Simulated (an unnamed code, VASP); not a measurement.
# Si9O17 (amorphous SiO1.9): VASP beside the unnamed code, part 2 of 3

Aim: how closely do two programs agree when they are given the same cell, functional and k mesh? The structure shown is the start of the unnamed-code relaxation below; VASP solves that cell, so the two are compared at the walk's first step.

VASP 6.6.1 and the unnamed code.

So far. Step 3 (VASP: single point, PBE, start cell, pair 1): The run ends at a pressure of 21.16 GPa, with forces up to 3.5 eV/Å.

## Step 4: Comparison

Known differences besides the potentials themselves: the cutoff is 420 eV in the unnamed code and 520 eV in VASP (PREC = Accurate, projectors in real space). Total energies have different zeros and are not compared.

Forces on 9 of the 78 atoms, those with the largest forces and the largest differences (eV/Å; atoms numbered as in POSCAR):

| atom | unnamed code x, y, z | VASP x, y, z |
| --- | --- | --- |
| Si3 | 1.706, 0.507, 1.171 | 1.760, 0.524, 1.209 |
| Si15 | 1.465, -0.189, -0.447 | 1.620, -0.183, -0.460 |
| Si21 | 1.572, 0.666, -0.664 | 1.597, 0.667, -0.689 |
| Si27 | 0.091, -0.244, 0.207 | 0.132, -0.312, 0.176 |
| O32 | 0.474, -1.159, 1.327 | 0.488, -1.167, 1.337 |
| O37 | 1.435, 0.869, 1.006 | 1.424, 0.881, 1.042 |
| O68 | -1.843, -0.380, 0.246 | -1.856, -0.381, 0.253 |
| O69 | 0.656, 0.352, -1.624 | 0.668, 0.340, -1.634 |
| O70 | -3.256, -0.132, -0.578 | -3.423, -0.145, -0.624 |

The forces differ by 26 meV/Å r.m.s., which is 3.6 % of the r.m.s. force of 0.740 eV/Å (both taken over all components).

## Step 5: unnamed code: relaxation, PBE

The two programs are compared at the cell with which this relaxation starts, whose forces are those of its first step. The cell compared in this pair holds 1037.95 Å³, against 993.78 Å³ for the pair before.

The structure compared here is the start of the unnamed-code relaxation; VASP solves that cell, so the two are compared at the walk's first step.

input.yaml reads:

```yaml
crystal:
  lattice:
    - [10.70754, 0.10834, 0.24138]
    - [0.10834, 9.76047, 0.21879]
    - [0.24138, 0.21879, 9.9429]
  atoms:
    - { symbol: Si, position: [0.83231, 0.43429, 0.93731] }
    - { symbol: Si, position: [0.38746, 0.47111, 0.19249] }
    - { symbol: Si, position: [0.07955, 0.516, 0.33229] }
    - { symbol: Si, position: [0.00685, 0.31273, 0.13797] }
    - { symbol: Si, position: [0.46617, 0.93252, 0.65426] }
    - { symbol: Si, position: [0.05317, 0.23203, 0.64052] }
    - { symbol: Si, position: [0.19954, 0.71502, 0.68229] }
    - { symbol: Si, position: [0.72147, 0.55653, 0.58062] }
    - { symbol: Si, position: [0.389, 0.17472, 0.20555] }
    - { symbol: Si, position: [0.82745, 0.64133, 0.32199] }
    - { symbol: Si, position: [0.74882, 0.01224, 0.04645] }
    - { symbol: Si, position: [0.35525, 0.69284, 0.4029] }
    - { symbol: Si, position: [0.20917, 0.93598, 0.29726] }
    - { symbol: Si, position: [0.61595, 0.81903, 0.44432] }
    - { symbol: Si, position: [0.64568, 0.26486, 0.52657] }
    - { symbol: Si, position: [0.68338, 0.21411, 0.81709] }
    - { symbol: Si, position: [0.21661, 0.99405, 0.57403] }
    - { symbol: Si, position: [0.64258, 0.5779, 0.11882] }
    - { symbol: Si, position: [0.1791, 0.23618, 0.89801] }
    - { symbol: Si, position: [0.9501, 0.91308, 0.21941] }
    - { symbol: Si, position: [0.66138, 0.0779, 0.26481] }
    - { symbol: Si, position: [0.43495, 0.10613, 0.91041] }
    - { symbol: Si, position: [0.89826, 0.1456, 0.39778] }
    - { symbol: Si, position: [0.30556, 0.52432, 0.90692] }
    - { symbol: Si, position: [0.97987, 0.52645, 0.699] }
    - { symbol: Si, position: [0.59602, 0.85477, 0.99973] }
    - { symbol: Si, position: [0.5218, 0.6742, 0.78192] }
    - { symbol: O, position: [0.95464, 0.4966, 0.85839] }
    - { symbol: O, position: [0.03564, 0.39587, 0.61958] }
    - { symbol: O, position: [0.89186, 0.97642, 0.08523] }
    - { symbol: O, position: [0.70284, 0.18951, 0.65894] }
    - { symbol: O, position: [0.93205, 0.54721, 0.38578] }
    - { symbol: O, position: [0.96904, 0.23073, 0.2784] }
    - { symbol: O, position: [0.54468, 0.2248, 0.87524] }
    - { symbol: O, position: [0.05849, 0.45475, 0.18523] }
    - { symbol: O, position: [0.71265, 0.41646, 0.51073] }
    - { symbol: O, position: [0.6008, 0.90343, 0.57587] }
    - { symbol: O, position: [0.29649, 0.80318, 0.30035] }
    - { symbol: O, position: [0.30602, 0.52971, 0.06865] }
    - { symbol: O, position: [0.28497, 0.06898, 0.25887] }
    - { symbol: O, position: [0.36604, 0.55771, 0.32285] }
    - { symbol: O, position: [0.73678, 0.5492, 0.99329] }
    - { symbol: O, position: [0.34588, 0.3239, 0.24965] }
    - { symbol: O, position: [0.06071, 0.2127, 0.80199] }
    - { symbol: O, position: [0.58498, 0.73098, 0.11448] }
    - { symbol: O, position: [0.47972, 0.03432, 0.76521] }
    - { symbol: O, position: [0.49799, 0.73352, 0.42145] }
    - { symbol: O, position: [0.73055, 0.56139, 0.24478] }
    - { symbol: O, position: [0.90741, 0.99012, 0.35439] }
    - { symbol: O, position: [0.11038, 0.23494, 0.04774] }
    - { symbol: O, position: [0.73294, 0.69302, 0.45635] }
    - { symbol: O, position: [0.60291, 0.60341, 0.66409] }
    - { symbol: O, position: [0.39634, 0.18805, 0.04964] }
    - { symbol: O, position: [0.42591, 0.78186, 0.71506] }
    - { symbol: O, position: [0.66374, 0.91884, 0.32427] }
    - { symbol: O, position: [0.75934, 0.10194, 0.90768] }
    - { symbol: O, position: [0.53325, 0.47105, 0.1426] }
    - { symbol: O, position: [0.61056, 0.7659, 0.86508] }
    - { symbol: O, position: [0.09774, 0.9109, 0.19886] }
    - { symbol: O, position: [0.06477, 0.6531, 0.66075] }
    - { symbol: O, position: [0.17768, 0.15176, 0.59127] }
    - { symbol: O, position: [0.74072, 0.17295, 0.3924] }
    - { symbol: O, position: [0.45015, 0.55051, 0.85885] }
    - { symbol: O, position: [0.17929, 0.87928, 0.69] }
    - { symbol: O, position: [0.9464, 0.17389, 0.54352] }
    - { symbol: O, position: [0.2801, 0.67587, 0.54551] }
    - { symbol: O, position: [0.87994, 0.33839, 0.06035] }
    - { symbol: O, position: [0.14598, 0.95129, 0.44435] }
    - { symbol: O, position: [0.36478, 0.97904, 0.54675] }
    - { symbol: O, position: [0.50996, 0.25748, 0.49823] }
    - { symbol: O, position: [0.28406, 0.12218, 0.8673] }
    - { symbol: O, position: [0.48018, 0.96023, 0.00038] }
    - { symbol: O, position: [0.75592, 0.35441, 0.83411] }
    - { symbol: O, position: [0.84534, 0.57578, 0.65179] }
    - { symbol: O, position: [0.52193, 0.12938, 0.2646] }
    - { symbol: O, position: [0.24155, 0.38557, 0.86757] }
    - { symbol: O, position: [0.23308, 0.64664, 0.82698] }
    - { symbol: O, position: [0.89155, 0.76384, 0.24064] }
kpoints:
  mp_grid: { grid: [1, 1, 1] }
hamiltonian:
  xc: pbe
  pseudopotentials: { kind: paw, paw: { folder: soft_1 } }
scf:
  occupations: { method: fermi_dirac, width: 0.05 }
output:
  forces: true
  eigenvalues: true
  stress: true
relax:
  f_tol: 0.05
  max_steps: 70
```

Launch:

```bash
$ dft run input.yaml --threads 4 --pin off --max-ram 8192MiB --backend cpu --events-out ev --progress --plain --runs-dir out
```

Numbers of over 12 decimals in the logs are rounded to 6 here.

Log:

```text
[...]
Crystal: 78 atoms, lattice volume = 1037.952 Å³
Basis set: ecut = 420 eV, 20281 PW (Γ), exchange–correlation on 144×144×144 points (8 copies of the dense FFT grid, shifted against one another)
Bands: 285, of which v1, the nominal top of the filled ones, is band 207 counted from 1 (206 counted from 0)
Symmetry: 1 space group operations
[...]
k-points: 1
[...]
- { symbol: O, position: [0.035613, 0.406268, 0.618865] }
    - { symbol: O, position: [0.899687, 0.985042, 0.076803] }
    - { symbol: O, position: [0.694192, 0.184025, 0.645555] }
    - { symbol: O, position: [0.941935, 0.558856, 0.388403] }
    - { symbol: O, position: [0.976144, 0.230361, 0.283381] }
    - { symbol: O, position: [0.550341, 0.233665, 0.881198] }
    - { symbol: O, position: [0.048072, 0.461102, 0.174904] }
[...]
- { symbol: O, position: [0.523293, 0.140948, 0.257849] }
    - { symbol: O, position: [0.238409, 0.391597, 0.871912] }
    - { symbol: O, position: [0.228966, 0.660218, 0.846445] }
    - { symbol: O, position: [0.879208, 0.761702, 0.221282] }
```

The job ended after 58 s (4 threads of Intel Xeon Platinum 8581C at 2.10GHz (Emerald Rapids), shared host; peak memory 1.2 GiB).

## Step 6: VASP: single point, PBE, start cell, pair 2

The same cell, functional, mesh and smearing now go to VASP, with its own data sets.

INCAR reads:

```
SYSTEM = Si9O17
PREC = Accurate
ENCUT = 520
EDIFF = 1E-06
NELM = 120
ISMEAR = -1
SIGMA = 0.05
LREAL = Auto
ALGO = Normal
GGA = PE
NBANDS = 264
LORBIT = 11
LWAVE = .FALSE.
LCHARG = .FALSE.
ISIF = 2
LASPH = .TRUE.
GGA_COMPAT = .FALSE.
EFERMI = MIDGAP
NCORE = 2
```

POSCAR reads:

```
Si9O17
1.0
   10.7075400000      0.1083400000      0.2413800000
    0.1083400000      9.7604700000      0.2187900000
    0.2413800000      0.2187900000      9.9429000000
Si O
27 51
Direct
    0.8323108186      0.4342878370      0.9373099376
    0.3874556967      0.4711052126      0.1924893979
    0.0795504113      0.5159977226      0.3322876605
    0.0068471161      0.3127279371      0.1379703605
    0.4661710484      0.9325216223      0.6542607516
    0.0531731879      0.2320278052      0.6405173232
    0.1995364886      0.7150173051      0.6822855753
    0.7214686463      0.5565307115      0.5806242187
    0.3890020037      0.1747234485      0.2055511926
    0.8274538500      0.6413322952      0.3219937942
    0.7488238028      0.0122441996      0.0464522425
    0.3552530549      0.6928418512      0.4028967554
    0.2091744092      0.9359795715      0.2972600057
    0.6159506298      0.8190338398      0.4443196073
    0.6456760973      0.2648581431      0.5265665340
    0.6833759573      0.2141078098      0.8170857661
    0.2166085476      0.9940546451      0.5740302943
    0.6425760205      0.5779010428      0.1188240886
    0.1791028927      0.2361793055      0.8980070677
    0.9500982976      0.9130770510      0.2194121579
    0.6613788055      0.0778966271      0.2648134227
    0.4349502856      0.1061311000      0.9104075548
    0.8982556576      0.1456028149      0.3977836053
    0.3055587848      0.5243159828      0.9069214341
    0.9798739487      0.5264506784      0.6990008833
    0.5960172836      0.8547740548      0.9997301927
    0.5218021900      0.6741982667      0.7819187107
    0.9546356298      0.4966017938      0.8583932802
    0.0356438646      0.3958704115      0.6195761595
    0.8918615049      0.9764211333      0.0852257682
    0.7028424392      0.1895077108      0.6589411037
    0.9320530392      0.5472088959      0.3857825386
    0.9690370166      0.2307269198      0.2784009798
    0.5446796252      0.2248042652      0.8752416606
    0.0584936278      0.4547462501      0.1852263299
    0.7126473529      0.4164603329      0.5107326661
    0.6008026849      0.9034313377      0.5758698675
    0.2964907528      0.8031750085      0.3003456137
    0.3060218723      0.5297108238      0.0686456677
    0.2849711960      0.0689811036      0.2588702770
    0.3660363806      0.5577096345      0.3228459350
    0.7367835169      0.5492004668      0.9932912555
    0.3458822723      0.3238989710      0.2496500097
    0.0607115775      0.2127003170      0.8019902380
    0.5849777532      0.7309767186      0.1144804507
    0.4797157243      0.0343228879      0.7652090149
    0.4979856296      0.7335240802      0.4214473137
    0.7305500720      0.5613865466      0.2447811062
    0.9074061912      0.9901219026      0.3543877061
    0.1103823959      0.2349371063      0.0477379847
    0.7329380587      0.6930248609      0.4563514168
    0.6029143096      0.6034120003      0.6640867385
    0.3963416035      0.1880543817      0.0496421211
    0.4259141884      0.7818588001      0.7150559642
    0.6637361097      0.9188435054      0.3242669249
    0.7593396421      0.1019357706      0.9076836808
    0.5332454407      0.4710459075      0.1425967355
    0.6105611419      0.7659036833      0.8650847021
    0.0977360950      0.9108991065      0.1988567567
    0.0647722763      0.6530952920      0.6607503393
    0.1776820747      0.1517638659      0.5912668019
    0.7407159342      0.1729525588      0.3923971575
    0.4501545468      0.5505084967      0.8588536485
    0.1792928441      0.8792823875      0.6900043347
    0.9463952224      0.1738901641      0.5435248964
    0.2801018704      0.6758693402      0.5455063973
    0.8799379790      0.3383918323      0.0603509863
    0.1459793444      0.9512928379      0.4443502545
    0.3647763611      0.9790366077      0.5467466094
    0.5099622502      0.2574817106      0.4982319935
    0.2840627455      0.1221834157      0.8673023389
    0.4801827820      0.9602297096      0.0003826672
    0.7559220157      0.3544099824      0.8341121990
    0.8453380294      0.5757828338      0.6517893955
    0.5219325731      0.1293750794      0.2646018709
    0.2415507429      0.3855670181      0.8675674374
    0.2330812696      0.6466403196      0.8269780856
    0.8915455089      0.7638423081      0.2406418335
```

KPOINTS reads:

```
Automatic mesh
0
Gamma
1 1 1
0 0 0
```

The projector-augmented-wave data sets are Si and O (PBE family, release 64).

Launch:

```bash
$ mpirun -np 8 vasp_gam
```

Log:

```text
[... set-up lines as in an earlier step ...]
 entering main loop
       N       E                     dE             d eps       ncg     rms          rms(c)
DAV:   1     0.386263247411E+04    0.38626E+04   -0.24710E+05   536   0.154E+03
DAV:   2    -0.348400743321E+03   -0.42110E+04   -0.40805E+04   664   0.377E+02
DAV:   3    -0.674920916914E+03   -0.32652E+03   -0.32444E+03   632   0.112E+02
DAV:   4    -0.681599794634E+03   -0.66789E+01   -0.66547E+01   632   0.173E+01
[...]
DAV:  17    -0.596715457207E+03    0.97951E-05   -0.48897E-05   648   0.202E-02    0.132E-02
DAV:  18    -0.596715456431E+03    0.77526E-06   -0.14376E-05   624   0.108E-02    0.986E-03
DAV:  19    -0.596715456413E+03    0.18365E-07   -0.26970E-06   448   0.534E-03
   1 F= -.59671546E+03 E0= -.59671546E+03  d E =-.258614E-12
```

OUTCAR, selected parts (step 6):

```text
  Total       75.7478176     72.4134178     73.8383491     -0.0901144      0.8400927      1.6929797
  in kB      116.9239204    111.7769590    113.9764752     -0.1391000      1.2967626      2.6132743
  external PRESSURE =     114.2257848 kB  Pullay stress =       0.0000000 kB

 POSITION                                       TOTAL-FORCE (eV/Angst)
 -----------------------------------------------------------------------------------
      9.18530      4.53410      9.61550         0.100651      0.169658      0.053089
      4.24620      4.68230      2.11050        -0.115763      0.022217     -0.056755
      0.98790      5.11770      3.43600         1.008694      0.306014      0.688091
      0.14050      3.08330      1.44190         0.032367     -0.250537     -0.000489
      5.25050      9.29550      6.82180         0.089854     -0.031208     -0.324430
      0.74910      2.41060      6.43220        -0.293078     -0.088796     -0.121861
      2.37870      7.14980      6.98850         0.217315      0.072894      0.040590
      7.92560      5.63720      6.06900        -0.059109      0.272159     -0.386970
      4.23380      1.79250      2.17590        -0.014301     -0.035855      0.517097
      9.00720      6.41980      3.54160        -0.216085      0.201693      0.293341
      8.03060      0.21080      0.64530        -0.569962     -0.204530      0.502631
      3.97620      6.88910      4.24330        -0.094953     -0.137182      0.195658
      2.41290      9.22330      3.21090        -0.107252     -0.038236     -0.353503
      6.79130      8.15810      4.74570         0.521787     -0.335083     -0.011144
[...]
-----------------------------------------------------------------------------------
    total drift:                               -0.006476      0.008037     -0.009249

  FREE ENERGIE OF THE ION-ELECTRON SYSTEM (eV)
  ---------------------------------------------------
  free  energy   TOTEN  =      -596.7154564130 eV

  energy  without entropy=     -596.7154564130  energy(sigma->0) =     -596.71545641

[... 1 part as in an earlier step ...]

[... 2 further parts left out ...]
[key lines of the parts left out:]
E-fermi :   4.1720
```

The run ends at a pressure of 11.42 GPa, with forces up to 2.0 eV/Å.

## Step 7: Differences

Forces on 8 of the 78 atoms, those with the largest forces and the largest differences (eV/Å; atoms numbered as in POSCAR):

| atom | unnamed code x, y, z | VASP x, y, z |
| --- | --- | --- |
| Si3 | 0.959, 0.291, 0.649 | 1.009, 0.306, 0.688 |
| Si9 | 0.001, -0.021, 0.437 | -0.014, -0.036, 0.517 |
| Si15 | 0.824, -0.103, -0.247 | 0.991, -0.093, -0.251 |
| Si21 | 0.869, 0.365, -0.361 | 0.906, 0.367, -0.387 |
| O32 | 0.260, -0.652, 0.737 | 0.277, -0.666, 0.749 |
| O37 | 0.791, 0.478, 0.554 | 0.781, 0.492, 0.588 |
| O68 | -1.018, -0.209, 0.137 | -1.033, -0.214, 0.141 |
| O70 | -1.811, -0.074, -0.322 | -1.994, -0.087, -0.367 |

The forces differ by 27 meV/Å r.m.s., which is 6.4 % of the r.m.s. force of 0.415 eV/Å (both taken over all components).

## Step 8: unnamed code: relaxation, PBE

The two programs are compared at the cell with which this relaxation starts, whose forces are those of its first step. The cell compared in this pair holds 1071.08 Å³, against 1037.95 Å³ for the pair before.

The structure compared here is the start of the unnamed-code relaxation; VASP solves that cell, so the two are compared at the walk's first step.

Changes to input.yaml since step 5:

```diff
@@ -2,5 +2,5 @@
   lattice:
-    - [10.70754, 0.10834, 0.24138]
-    - [0.10834, 9.76047, 0.21879]
-    - [0.24138, 0.21879, 9.9429]
+    - [10.82026, 0.10948, 0.24392]
+    - [0.10948, 9.86322, 0.22109]
+    - [0.24392, 0.22109, 10.04757]
   atoms:
```

Launch:

```bash
$ dft run input.yaml --threads 4 --pin off --max-ram 8192MiB --backend cpu --events-out ev --progress --plain --runs-dir out
```

Log:

```text
[...]
Crystal: 78 atoms, lattice volume = 1071.078 Å³
Basis set: ecut = 420 eV, 20945 PW (Γ), exchange–correlation on 150×144×144 points (8 copies of the dense FFT grid, shifted against one another)
Bands: 285, of which v1, the nominal top of the filled ones, is band 207 counted from 1 (206 counted from 0)
Symmetry: 1 space group operations
[...]
k-points: 1
[...]
- { symbol: O, position: [0.037383, 0.400696, 0.618536] }
    - { symbol: O, position: [0.894963, 0.979106, 0.081661] }
    - { symbol: O, position: [0.698806, 0.186626, 0.653478] }
    - { symbol: O, position: [0.935726, 0.549171, 0.387262] }
    - { symbol: O, position: [0.972027, 0.229772, 0.280411] }
    - { symbol: O, position: [0.546797, 0.229190, 0.878776] }
    - { symbol: O, position: [0.055341, 0.457054, 0.180469] }
[...]
- { symbol: O, position: [0.522117, 0.133653, 0.260687] }
    - { symbol: O, position: [0.239903, 0.387815, 0.869173] }
    - { symbol: O, position: [0.230801, 0.652575, 0.835393] }
    - { symbol: O, position: [0.886971, 0.761034, 0.232251] }
```

Wall time 51 s (4 threads of Intel Xeon Platinum 8581C at 2.10GHz (Emerald Rapids), shared host); peak memory 1.3 GiB.

[end of part 2 of 3]

[Lines on the potential files, build, host, timing and source positions are cut from VASP's logs without a mark.]

[Logs are printed without paths, hosts, clocks, repeated set-up lines and the standing remarks that a program may print on its own settings, such as how far it seeks lower states.]

[Hosts, paths, dates, database ids (printed as entryN), source tags and the programs' standing remarks are cut or masked in the printed files.]

[VASP runs that did not converge can be left out without a line of their own.]
